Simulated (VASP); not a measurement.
# Li4Bi4O7 (a cell with a defect) in VASP: a series of runs

Runs on Li4Bi4O7 (a cell with a defect). Level: PBE. Tasks: single point.

Program: VASP 6.6.1. These are calculated values, not measurements. Logs are shortened: lines on timing, memory, paths and dates and some standing lists are left out, and cuts for length are marked.

## (1) The crystal as given

The cell holds a defect, 15 atoms: a = 4.959 Å, b = 5.259 Å, c = 9.737 Å, α = 105.04°, β = 103.95°, γ = 90.67°.

The cell was built by a generator and needn't be a form met in nature.

## (2) Single point, PBE

INCAR reads:

```
SYSTEM = Li4Bi4O7
  PREC = Accurate
  ENCUT = 520
  EDIFF = 1E-6
  ISMEAR = -1
  SIGMA = 0.1
  LREAL = Auto
  LASPH = .True.
  NELM = 100
  ALGO = Fast
  ISIF = 2
  LWAVE = .False.
  LCHARG = .False.
  GGA = PE
  NBANDS = 70
```

KPOINTS reads:

```
regular mesh
0
Gamma
  3 3 2
  0 0 0
```

POSCAR reads:

```
Li4Bi4O7
1.0
    0.0277240000      0.0294140000      4.9585200000
    0.0212230000     -5.2588290000     -0.0306610000
    9.0739120000      2.5779430000     -2.4138670000
O Bi Li
7 4 4
Direct
    0.0681323600      0.2953011846      0.1952019065
    0.7930326075      0.6240771446      0.8075313244
    0.5877162759      0.9039397633      0.1630728665
    0.3522519890      0.1374054750      0.8152149822
    0.1917739057      0.9222779057      0.3807636393
    0.6732412610      0.4589047796      0.3972504608
    0.3422135091      0.5216731227      0.5854931152
    0.1098135774      0.8577108592      0.1628095281
    0.9138492464      0.1149818919      0.8156515275
    0.5944215704      0.3316346592      0.1798657485
    0.3791059768      0.7011767894      0.8278421249
    0.5377153388      0.2492616329      0.4979112978
    1.0419669549      0.6686556875      0.4680524374
    0.4362658254      0.7517830381      0.4843226246
    1.0495358115      0.2696994168      0.4978547112
```

Potentials or basis: VASP PAW PBE potentials, release 64 (O, Bi_d, Li_sv).

The run is started by

```console
$ cat potpaw_PBE.64/O/POTCAR potpaw_PBE.64/Bi_d/POTCAR potpaw_PBE.64/Li_sv/POTCAR > POTCAR
$ mpirun -np 1 vasp_std > vasp.out
```

OUTCAR:

```text
SYSTEM = Li4Bi4O7
   PREC = Accurate
   ENCUT = 520
   EDIFF = 1E-6
   ISMEAR = -1
   LREAL = Auto
   LASPH = .True.
   NELM = 100
   ISIF = 2
   GGA = PE

 ion  position               nearest neighbor table
   1  0.068  0.295  0.195-   8 2.26  10 2.33  10 2.66
   2  0.793  0.624  0.808-  11 2.14   9 2.62   9 2.77  11 2.88
   3  0.588  0.904  0.163-  10 2.21   8 2.38   8 2.60
   4  0.352  0.137  0.815-   9 2.18  11 2.33   9 2.79  11 2.94
   5  0.192  0.922  0.381-  14 1.79  13 1.98   8 2.00  15 2.11  12 2.27
   6  0.673  0.459  0.397-  12 1.87  10 1.99  13 2.00  14 2.08  15 2.26
   7  0.342  0.522  0.585-  15 1.83  14 1.87  12 1.88  13 1.95  11 2.26
   8  0.110  0.858  0.163-   5 2.00   1 2.26   3 2.38   3 2.60  10 3.39  10 3.59  10 3.70  11 3.72
                            10 3.81   9 3.88
   9  0.914  0.115  0.816-   4 2.18   2 2.62   2 2.77   4 2.79  11 3.19  11 3.45  11 3.79   8 3.88

  10  0.594  0.332  0.180-   6 1.99   3 2.21   1 2.33   1 2.66  13 3.20   8 3.39   8 3.59   8 3.70
                             8 3.81
  11  0.379  0.701  0.828-   2 2.14   7 2.26   4 2.33   2 2.88   4 2.94   9 3.19   9 3.45   8 3.72
                             9 3.79
  12  0.538  0.249  0.498-   6 1.87   7 1.88   5 2.27  15 2.42  15 2.54
  13  0.042  0.669  0.468-   7 1.95  14 1.96   5 1.98   6 2.00  15 2.19  10 3.20
  14  0.436  0.752  0.484-   5 1.79   7 1.87  13 1.96   6 2.08
  15  0.050  0.270  0.498-   7 1.83   5 2.11  13 2.19   6 2.26  12 2.42  12 2.54

  LATTYP: Found a triclinic cell.
 ALAT       =     5.2589612058
 B/A-ratio  =     1.3663551314
 C/A-ratio  =     1.8641973407
 COS(alpha) =     0.0092235788
 COS(beta)  =     0.2637153313
 COS(gamma) =     0.7237731332

  Lattice vectors:

 A1 = (   0.0212230000,  -5.2588290000,  -0.0306610000)
 A2 = (   0.0489470000,  -5.2294150000,   4.9278590000)
 A3 = (  -9.1016360000,  -2.6073570000,  -2.5446530000)

Analysis of symmetry for initial positions (statically):
=====================================================================
 Subroutine PRICEL returns:
 Original cell was already a primitive cell.

 Routine SETGRP: Setting up the symmetry group for a
 triclinic supercell.

 Subroutine GETGRP returns: Found  1 space group operations
 (whereof  1 operations were pure point group operations)
 out of a pool of  2 trial point group operations.

The static configuration has the point symmetry C_1 .

Analysis of symmetry for dynamics (positions and initial velocities):
=====================================================================
 Subroutine PRICEL returns:
 Original cell was already a primitive cell.

 Routine SETGRP: Setting up the symmetry group for a
 triclinic supercell.

 Subroutine GETGRP returns: Found  1 space group operations
 (whereof  1 operations were pure point group operations)
 out of a pool of  2 trial point group operations.

The dynamic configuration has the point symmetry C_1 .

 Subroutine INISYM returns: Found  1 space group operations
 (whereof  1 operations are pure point group operations),
 and found     1 'primitive' translations

----------------------------------------------------------------------------------------

                                     Primitive cell

  volume of cell :     237.2301

  direct lattice vectors                    reciprocal lattice vectors
     0.027724000  0.029414000  4.958520000     0.053842888 -0.000956817  0.201377710
     0.021223000 -5.258829000 -0.030661000     0.054182758 -0.189942540  0.000823796
     9.073912000  2.577943000 -2.413867000     0.109914813  0.000447181 -0.000617207

  length of vectors
     4.958684744  5.258961206  9.736961692     0.208453722  0.197521185  0.109917455

  position of ions in fractional coordinates (direct lattice)
     0.068132360  0.295301185  0.195201907
     0.793032608  0.624077145  0.807531324
     0.587716276  0.903939763  0.163072867
     0.352251989  0.137405475  0.815214982
     0.191773906  0.922277906  0.380763639
     0.673241261  0.458904780  0.397250461
     0.342213509  0.521673123  0.585493115
     0.109813577  0.857710859  0.162809528
     0.913849246  0.114981892  0.815651528
[... 37 lines left out ...]
     0.018060919 -0.063314180  0.000274599    -0.000000000  0.333333333  0.000000000
     0.054957406  0.000223590 -0.000308603    -0.000000000  0.000000000  0.500000000

  Length of vectors
     0.069484574  0.065840395  0.054958728

  Shift w.r.t. Gamma in fractional coordinates (k-lattice)
     0.000000000  0.000000000  0.000000000

 Subroutine IBZKPT returns following result:
 ===========================================

 Found     10 irreducible k-points:

 Following reciprocal coordinates:
            Coordinates               Weight
  0.000000  0.000000  0.000000      1.000000
  0.333333 -0.000000  0.000000      2.000000
  0.000000  0.333333  0.000000      2.000000
  0.333333  0.333333  0.000000      2.000000
 -0.333333  0.333333 -0.000000      2.000000
 -0.000000  0.000000  0.500000      1.000000
  0.333333  0.000000  0.500000      2.000000
  0.000000  0.333333  0.500000      2.000000
  0.333333  0.333333  0.500000      2.000000
 -0.333333  0.333333  0.500000      2.000000
   k-points           NKPTS =     10   k-points in BZ     NKDIM =     10   number of bands    NBANDS=     70
   number of dos      NEDOS =    301   number of ions     NIONS =     15
   total plane-waves  NPLWV = 115200
   dimension x,y,z NGX =    40 NGY =   40 NGZ =   72
   dimension x,y,z NGXF=    80 NGYF=   80 NGZF=  144
   ions per type =               7   4   4
   NGX,Y,Z   is equivalent  to a cutoff of  13.41, 12.64, 12.29 a.u.
   NGXF,Y,Z  is equivalent  to a cutoff of  26.82, 25.29, 24.59 a.u.
 SYSTEM =  Li4Bi4O7
   PREC   = accura    normal or accurate (medium, high low for compatibility)
   ISTART =      0    job   : 0-new  1-cont  2-samecut
   ICHARG =      2    charge: 1-file 2-atom 10-const
   ISPIN  =      1    spin polarized calculation?
   LNONCOLLINEAR =      F non collinear calculations
   LSORBIT =      F    spin-orbit coupling
   LASPH  =      T    aspherical Exc in radial PAW
   ENCUT  =  520.0 eV  38.22 Ry    6.18 a.u.   9.22  9.78 18.10*2*pi/ulx,y,z
   NELM   =    100;   NELMIN=  2; NELMDL= -5     # of ELM steps
   EDIFF  = 0.1E-05   stopping-criterion for ELM
   LREAL  =      T    real-space projection
   EDIFFG = 0.1E-04   stopping-criterion for IOM
   NSW    =      0    number of steps for IOM
   IBRION =     -1    ionic relax: 0-MD 1-quasi-New 2-CG
   NFREE  =      0    steps in history (QN), initial steepest desc. (CG)
   ISIF   =      2    stress and relaxation
   ISYM   =      2    0-nonsym 1-usesym 2-fastsym
   POTIM  = 0.5000    time-step for ionic-motion
   TEBEG  =    0.0;   TEEND  =   0.0 temperature during run
   PSTRESS=    0.0 pullay stress
   NELECT =     114.0000    total number of electrons
   NUPDOWN=      -1.0000    fix difference up-down
   EMIN   =  10.00;   EMAX   =-10.00  energy-range for DOS
   EFERMI =   0.00;   METHOD = LEGACY
   ISMEAR =    -1;   SIGMA  =   0.10  broadening in eV -4-tet -1-fermi 0-gaus
   EFERMI_NEDOS =   21; number of points for ismear=-14 and -15
   IALGO  =     68    algorithm
   IMIX   =      4    mixing-type and parameters
     AMIX     =   0.40;   BMIX     =  1.00
     AMIX_MAG =   1.60;   BMIX_MAG =  1.00
  volume/ion in A,a.u.               =      15.82       106.73
  Fermi-wavevector in a.u.,A,eV,Ry     =   1.282291  2.423178 22.371644  1.644269
  Thomas-Fermi vector in A             =   2.414611
   LORBIT       =      0    0 simple, 1 ext, 2 COOP (PROOUT), +10 PAW based schemes
   GGA     = PE    functional components
   LHFCALC =     F    Hartree Fock is set to
   AEXX    =    0.0000 exact exchange contribution
   IVDW    =     0    specifies the selected vdW correction
   LEPSILON=     F    determine dielectric tensor
   LRPA    =     F    only Hartree local field effects (RPA)
 non-spin polarized calculation
 RMM-DIIS sequential band-by-band and
  energy-cutoff  :      520.00
  volume of cell :      237.23
 maximum number of plane-waves:      6401
 NGX is ok and might be reduce to    40
   NGX = 19   NGY = 19   NGZ = 37

 number of electron     113.9999982 magnetization

 Free energy of the ion-electron system (eV)
  ---------------------------------------------------
  ext. energy  EPLUGINS =         0.00000000
  ---------------------------------------------------
  free energy    TOTEN  =       -75.34441157 eV

  energy without entropy =      -75.25835489  energy(sigma->0) =      -75.30138323

 E-fermi :   5.3536     XC(G=0):  -9.5853

 val. band max:        5.3141176924   @ k =   0.0000   0.0000   0.0000
 cond. band min:       5.3799235386   @ k =   0.3333   0.3333   0.5000
 fundamental gap:      0.0658058462
 Fermi energy:         5.3536356804

 k-point     1 :       0.0000    0.0000    0.0000
  band No.  band energies     occupation
      1     -40.6011      2.00000
      2     -40.5014      2.00000
      3     -40.1795      2.00000
      4     -39.9642      2.00000
      5     -18.7052      2.00000
      6     -18.6023      2.00000
[... 709 lines left out ...]
     68       9.9528      0.00000
     69      10.7414      0.00000
 [bands above 69 left out]

------------------------ aborting loop because EDIFF is reached ----------------------------------------

  FORCE on cell =-STRESS in cart. coord.  units (eV):
  Direction    XX          YY          ZZ          XY          YZ          ZX
  --------------------------------------------------------------------------------------
  -------------------------------------------------------------------------------------
  Total        4.0714567     -5.2641858      3.1070756      1.9301229     -3.4015394      1.5615656
  in kB       27.4973300    -35.5526451     20.9842054     13.0354390    -22.9729205     10.5463202
  external PRESSURE =       4.3096301 kB  Pullay stress =       0.0000000 kB

 VOLUME and BASIS-vectors are now :
 -----------------------------------------------------------------------------
  energy-cutoff  :      520.00
  volume of cell :      237.23
      direct lattice vectors                 reciprocal lattice vectors
     0.027724000  0.029414000  4.958520000     0.053842888 -0.000956817  0.201377710
     0.021223000 -5.258829000 -0.030661000     0.054182758 -0.189942540  0.000823796
     9.073912000  2.577943000 -2.413867000     0.109914813  0.000447181 -0.000617207

 POSITION                                       TOTAL-FORCE (eV/Angst)
 -----------------------------------------------------------------------------------
      1.77940     -1.04771     -0.14241         0.136975      0.418104      0.006651
      7.36270     -1.17682      1.96386         0.919969     -0.327015      0.714373
      1.51519     -4.31599      2.49285        -0.130765     -0.203058     -0.422281
      7.40987      1.38935     -0.22539         0.086621      0.636790      0.820897
      3.47991     -3.86287      0.00352         2.385596     -0.133565     -0.228256
      3.63302     -1.36941      2.36530         1.956781     -0.012695      1.012975
      5.33327     -1.22396      0.26758         0.550162     -0.745667     -2.014349
      1.49857     -4.08761      0.12521        -1.350651     -0.606747     -0.573337
      7.42893      1.52491      2.55894        -0.735900     -0.843988     -1.417005
      1.65560     -1.26284      2.50311        -1.872537     -0.069743      0.698918
      7.53716     -1.54209     -0.13999        -1.726434      1.043153      1.189026
      4.53820     -0.01142      1.45674         0.165033     -0.336634     -0.467079
      4.26242     -2.30850     -0.94222        -0.305994     -0.331509     -1.158291
      4.42275     -2.69211      0.97109         0.296547      0.767183      1.856103
      4.52459     -0.13341     -0.96440        -0.375402      0.745391     -0.018345
 -----------------------------------------------------------------------------------
    total drift:                                0.014746     -0.004367     -0.016725

  FREE ENERGIE OF THE ION-ELECTRON SYSTEM (eV)
  ---------------------------------------------------
  free  energy   TOTEN  =       -75.3444115658 eV

  energy  without entropy=      -75.2583548885  energy(sigma->0) =      -75.30138323
```

Wall time 30 min (1 thread of AMD EPYC 7R13 (Zen 3), shared host); peak memory 0.37 GiB.

Results:

```
Free energy            : -75.3444 eV
Largest force          : 2.400 eV/Å
Band gap on the k mesh : none (metal or under the smearing width)
```

Forces on the atoms (eV/Å):
```
O    0.137  0.418  0.007
O    0.920 -0.327  0.714
O   -0.131 -0.203 -0.422
O    0.087  0.637  0.821
O    2.386 -0.134 -0.228
O    1.957 -0.013  1.013
O    0.550 -0.746 -2.014
Bi  -1.351 -0.607 -0.573
Bi  -0.736 -0.844 -1.417
Bi  -1.873 -0.070  0.699
Bi  -1.726  1.043  1.189
Li   0.165 -0.337 -0.467
Li  -0.306 -0.332 -1.158
Li   0.297  0.767  1.856
Li  -0.375  0.745 -0.018
```

Levels at points of the mesh, in eV from the Fermi level:
```csv
k point,band 55,band 56,band 57,band 58,band 59,band 60
"(0.00, 0.00, 0.00)",-2.43,-2.08,-0.04,1.89,2.08,2.62
"(0.00, 0.00, 0.50)",-2.45,-2.12,0.05,1.76,1.97,2.40
```

Caveat: the k mesh is coarse (spacing up to 0.44 Å⁻¹), so the values aren't converged; the cutoff is under 1.25 times the usual one of these potentials, so pressure, stress and relaxed cells hold a basis-set (Pulay) error; spin-orbit coupling is left out, which moves the levels of the heavy elements.

## (3) Single point, PBE

INCAR reads:

```
SYSTEM = Li4Bi4O7
  PREC = Accurate
  ENCUT = 520
  EDIFF = 1E-6
  ISMEAR = -1
  SIGMA = 0.1
  LREAL = Auto
  LASPH = .TRUE.
  NELM = 100
  ALGO = Fast
  ISIF = 2
  LWAVE = .FALSE.
  LCHARG = .FALSE.
  GGA = PE
  NBANDS = 70
```

KPOINTS reads:

```
Automatic mesh
0
G
  3 3 2
  0 0 0
```

POSCAR reads:

```
Li4Bi4O7
1.0
    0.0277240000      0.0294140000      4.9585200000
    0.0212230000     -5.2588290000     -0.0306610000
    9.0739120000      2.5779430000     -2.4138670000
O Bi Li
7 4 4
Direct
    0.0582866450      0.2710326789      0.2012403178
    0.7644215237      0.6088904927      0.8086378504
    0.5649669227      0.9262543176      0.1540946134
    0.3446997697      0.1468014361      0.8189194447
    0.2045232624      0.9388866195      0.3748497678
    0.6775195892      0.4600050706      0.3920879726
    0.3343530458      0.5481367763      0.6043667042
    0.1119307262      0.8575593943      0.1624050189
    0.9086376900      0.1163512551      0.8199369364
    0.6050146204      0.3346503332      0.1756722228
    0.3744392643      0.6969136741      0.8283391383
    0.5244287742      0.2714631357      0.4960166546
    1.0316654098      0.6082263884      0.4529146546
    0.4629059016      0.7133136720      0.4865882258
    1.0985796653      0.2633045026      0.4847794276
```

Potentials or basis: VASP PAW PBE potentials, release 64 (O, Bi_d, Li_sv).

The run is started by

```console
$ cat potpaw_PBE.64/O/POTCAR potpaw_PBE.64/Bi_d/POTCAR potpaw_PBE.64/Li_sv/POTCAR > POTCAR
$ mpirun -np 1 vasp_std > vasp.out
```

It took 28 min on 1 thread of AMD EPYC 7R13 (Zen 3), shared host; peak memory 0.37 GiB.

It converged, with:

```yaml
Free_energy: -74.7892 eV
Largest_force: 4.534 eV/Å
Band_gap_on_the_k_mesh: none (metal or under the smearing width)
```

Forces on the atoms (eV/Å):
```
O    0.620 -0.811 -0.025
O    1.060  0.064  2.031
O    0.015  0.474 -0.399
O    0.135  0.446  0.720
O    4.415  1.008  0.219
O    2.571  0.308  0.210
O   -2.496  0.066 -1.417
Bi  -3.050 -0.031 -0.268
Bi  -0.673 -0.872 -1.305
Bi  -2.885 -0.512  0.468
Bi  -0.065  0.622 -0.279
Li   0.378  0.305  0.498
Li  -0.016 -1.837 -0.365
Li   0.081 -0.822  0.882
Li  -0.091  1.592 -0.969
```

Levels at points of the mesh, in eV from the Fermi level:
```csv
k point,band 53,band 54,band 55,band 56,band 57,band 58,band 59,band 60,band 61,band 62
"(0.00, 0.00, 0.00)",-3.28,-3.21,-2.86,-2.15,-0.03,1.70,2.26,2.33,2.75,3.12
"(0.00, 0.00, 0.50)",-3.29,-3.09,-2.88,-2.20,0.09,1.66,1.81,2.34,2.58,3.22
```

Caveat: the k mesh is coarse (spacing up to 0.44 Å⁻¹), so the values aren't converged; the cutoff is under 1.25 times the usual one of these potentials, so pressure, stress and relaxed cells hold a basis-set (Pulay) error; spin-orbit coupling is left out, which moves the levels of the heavy elements.
